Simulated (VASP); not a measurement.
Output of a VASP run:

OUTCAR:
```
 ion  position               nearest neighbor table
   1  0.000  0.000  0.000-   2 2.73   2 2.73   2 2.73   2 2.73   2 2.73   2 2.73
   2  0.500  0.500  0.500-   1 2.73   1 2.73   1 2.73   1 2.73   1 2.73   1 2.73
  LATTYP: Found a face centered cubic cell.
 ALAT       =     5.4600000000
 Subroutine PRICEL returns:
 Original cell was already a primitive cell.
 Subroutine GETGRP returns: Found 48 space group operations
The static configuration has the point symmetry O_h .
The dynamic configuration has the point symmetry O_h .
 Subroutine INISYM returns: Found 48 space group operations
 Subroutine IBZKPT returns following result:
 Found     29 irreducible k-points:

 Following reciprocal coordinates:
            Coordinates               Weight
  0.000000  0.000000  0.000000      1.000000
  0.125000  0.000000  0.000000      8.000000
  0.250000  0.000000  0.000000      8.000000
  0.375000  0.000000  0.000000      8.000000
  0.500000  0.000000  0.000000      4.000000
  0.125000  0.125000  0.000000      6.000000
  0.250000  0.125000  0.000000     24.000000
  0.375000  0.125000  0.000000     24.000000
  0.500000  0.125000  0.000000     24.000000
 -0.375000  0.125000  0.000000     24.000000
 -0.250000  0.125000  0.000000     24.000000
 -0.125000  0.125000  0.000000     12.000000
  0.250000  0.250000  0.000000      6.000000
  0.375000  0.250000  0.000000     24.000000
  0.500000  0.250000  0.000000     24.000000
 -0.375000  0.250000  0.000000     24.000000
 -0.250000  0.250000  0.000000     12.000000
  0.375000  0.375000  0.000000      6.000000
  0.500000  0.375000  0.000000     24.000000
 -0.375000  0.375000  0.000000     12.000000
  0.500000  0.500000  0.000000      3.000000
  0.375000  0.250000  0.125000     24.000000
  0.500000  0.250000  0.125000     48.000000
 -0.375000  0.250000  0.125000     24.000000
  0.500000  0.375000  0.125000     24.000000
 -0.375000  0.375000  0.125000     48.000000
 -0.250000  0.375000  0.125000     24.000000
 -0.375000  0.500000  0.125000     12.000000
 -0.250000  0.500000  0.250000      6.000000
   k-points           NKPTS =     29   k-points in BZ     NKDIM =     29   number of bands    NBANDS=      8
   number of dos      NEDOS =    301   number of ions     NIONS =      2
   total plane-waves  NPLWV =  27000
   dimension x,y,z NGX =    30 NGY =   30 NGZ =   30
   dimension x,y,z NGXF=    60 NGYF=   60 NGZF=   60
   ions per type =               1   1
   PREC   = accura    normal or accurate (medium, high low for compatibility)
   ISTART =      0    job   : 0-new  1-cont  2-samecut
   ICHARG =      2    charge: 1-file 2-atom 10-const
   ISPIN  =      1    spin polarized calculation?
   LNONCOLLINEAR =      F non collinear calculations
   LSORBIT =      F    spin-orbit coupling
   INIWAV =      1    electr: 0-lowe 1-rand  2-diag
   ENCUT  =  520.0 eV  38.22 Ry    6.18 a.u.   7.18  7.18  7.18*2*pi/ulx,y,z
   NELM   =    100;   NELMIN=  2; NELMDL= -5     # of ELM steps
   EDIFF  = 0.1E-05   stopping-criterion for ELM
   LREAL  =      F    real-space projection
   NLSPLINE    = F    spline interpolate recip. space projectors
   LMAXMIX     =    4 max onsite mixed and CHGCAR
   VOSKOWN=      0    Vosko Wilk Nusair interpolation
   EDIFFG = -.1E-01   stopping-criterion for IOM
   NSW    =     60    number of steps for IOM
   NBLOCK =      1;   KBLOCK =     60    inner block; outer block
   IBRION =      2    ionic relax: 0-MD 1-quasi-New 2-CG
   NFREE  =      1    steps in history (QN), initial steepest desc. (CG)
   ISIF   =      3    stress and relaxation
   ISYM   =      2    0-nonsym 1-usesym 2-fastsym
   TEIN   =    0.0    initial temperature
   TEBEG  =    0.0;   TEEND  =   0.0 temperature during run
   SMASS  =  -3.00    Nose mass-parameter (am)
   PSTRESS=    0.0 pullay stress
   NELECT =       8.0000    total number of electrons
   EFERMI =   0.00;   METHOD = LEGACY
   ISMEAR =     0;   SIGMA  =   0.05  broadening in eV -4-tet -1-fermi 0-gaus
   IALGO  =     38    algorithm
...
```

**OSZICAR**
```
       N       E                     dE             d eps       ncg     rms          rms(c)
DAV:   1     0.251300414538E+02    0.25130E+02   -0.34589E+03   480   0.786E+02
DAV:   2    -0.401041199672E+01   -0.29140E+02   -0.27201E+02   608   0.997E+01
DAV:   3    -0.485388831330E+01   -0.84348E+00   -0.84348E+00   560   0.235E+01
DAV:   4    -0.485685657807E+01   -0.29683E-02   -0.29683E-02   696   0.161E+00
DAV:   5    -0.485686136987E+01   -0.47918E-05   -0.47918E-05   616   0.462E-02    0.295E+00
DAV:   6    -0.454218776092E+01    0.31467E+00   -0.74323E-01   504   0.411E+00    0.180E+00
DAV:   7    -0.450417981816E+01    0.38008E-01   -0.27097E-01   592   0.269E+00    0.972E-01
DAV:   8    -0.450667299954E+01   -0.24932E-02   -0.11797E-02   496   0.988E-01    0.250E-01
DAV:   9    -0.450660990633E+01    0.63093E-04   -0.15034E-04   696   0.932E-02    0.148E-01
DAV:  10    -0.450664510279E+01   -0.35196E-04   -0.28349E-04   552   0.104E-01    0.355E-02
DAV:  11    -0.450663546817E+01    0.96346E-05   -0.39003E-05   552   0.323E-02    0.127E-02
DAV:  12    -0.450663559418E+01   -0.12601E-06   -0.32321E-06   536   0.113E-02
   1 F= -.45066356E+01 E0= -.45066356E+01  d E =-.450664E+01
       N       E                     dE             d eps       ncg     rms          rms(c)
DAV:   1    -0.451868481429E+01   -0.12049E-01   -0.20686E-01   520   0.275E+00    0.527E-01
DAV:   2    -0.451004831382E+01    0.86365E-02   -0.21473E-02   480   0.798E-01    0.179E-01
DAV:   3    -0.450879850991E+01    0.12498E-02   -0.67016E-03   528   0.426E-01    0.961E-02
DAV:   4    -0.450876828177E+01    0.30228E-04   -0.72800E-05   488   0.672E-02    0.552E-02
DAV:   5    -0.450875916891E+01    0.91129E-05   -0.20663E-05   512   0.380E-02    0.121E-02
DAV:   6    -0.450875921868E+01   -0.49774E-07   -0.16967E-07   248   0.387E-03
   2 F= -.45087592E+01 E0= -.45087592E+01  d E =-.212362E-02
       N       E                     dE             d eps       ncg     rms          rms(c)
DAV:   1    -0.450912666766E+01   -0.36750E-03   -0.58861E-03   520   0.468E-01    0.898E-02
DAV:   2    -0.450888069843E+01    0.24597E-03   -0.60938E-04   480   0.134E-01    0.299E-02
DAV:   3    -0.450884604116E+01    0.34657E-04   -0.19065E-04   536   0.720E-02    0.174E-02
DAV:   4    -0.450884553542E+01    0.50575E-06   -0.21527E-06   440   0.115E-02
   3 F= -.45088455E+01 E0= -.45088455E+01  d E =-.220994E-02
```

File OUTCAR:
```
------------------------ aborting loop because EDIFF is reached ----------------------------------------
  FORCE on cell =-STRESS in cart. coord.  units (eV):
  Direction    XX          YY          ZZ          XY          YZ          ZX
  --------------------------------------------------------------------------------------
  Total       -0.0010741     -0.0010741     -0.0010741     -0.0000000      0.0000000      0.0000000
  in kB       -0.0416057     -0.0416057     -0.0416057     -0.0000000      0.0000000      0.0000000
  external PRESSURE =      -0.0416057 kB  Pullay stress =       0.0000000 kB
  volume of cell :       41.36
      direct lattice vectors                 reciprocal lattice vectors
     0.000000000  2.744875972  2.744875972    -0.182157593  0.182157593  0.182157593
     2.744875972  0.000000000  2.744875972     0.182157593 -0.182157593  0.182157593
     2.744875972  2.744875972 -0.000000000     0.182157593  0.182157593 -0.182157593
 POSITION                                       TOTAL-FORCE (eV/Angst)
 -----------------------------------------------------------------------------------
      0.00000      0.00000     -0.00000         0.000000     -0.000000      0.000000
      2.74488      2.74488      2.74488        -0.000000      0.000000     -0.000000
 -----------------------------------------------------------------------------------
    total drift:                               -0.000000     -0.000000      0.000000
  FREE ENERGIE OF THE ION-ELECTRON SYSTEM (eV)
  ---------------------------------------------------
  free  energy   TOTEN  =        -4.5088455354 eV

  energy  without entropy=       -4.5088455354  energy(sigma->0) =       -4.50884554

 reached required accuracy - stopping structural energy minimisation
```
(Selected blocks of OUTCAR.)

File POSCAR:
```
MgSe
1
    0.0000000000     2.7300000000     2.7300000000
    2.7300000000     0.0000000000     2.7300000000
    2.7300000000     2.7300000000     0.0000000000
Mg Se
1 1
Direct
  0.0000000000   0.0000000000   0.0000000000
  0.5000000000   0.5000000000   0.5000000000
```

### Question
Reconstruct the remaining input files.

### Answer
This is not unique; one that fits is the input of the run itself, optB88-vdW, plane waves, VASP's PBE PAW potentials (set 64).

KPOINTS:
```
K-points
0
G
  8 8 8
```

**INCAR**
```
SYSTEM = MgSe
PREC = Accurate; ENCUT = 520; LREAL = F
LASPH = T
EDIFF = 1E-6; NELM = 100; ALGO = Normal
LMAXMIX = 4
ISMEAR = 0; SIGMA = 0.05
GGA = BO; LUSE_VDW = T; AGGAC = 0.0
PARAM1 = 0.1833333333; PARAM2 = 0.22
IBRION = 2; NSW = 60; ISIF = 3
EDIFFG = -0.01
LWAVE = F; LCHARG = F
```

POTCAR, in this order: Mg Se (PBE.64 set). Program: vasp_std.

The compound is MgSe in the rock salt structure. This run relaxes it. Symmetry was kept, so distortions that lower it aren't found.
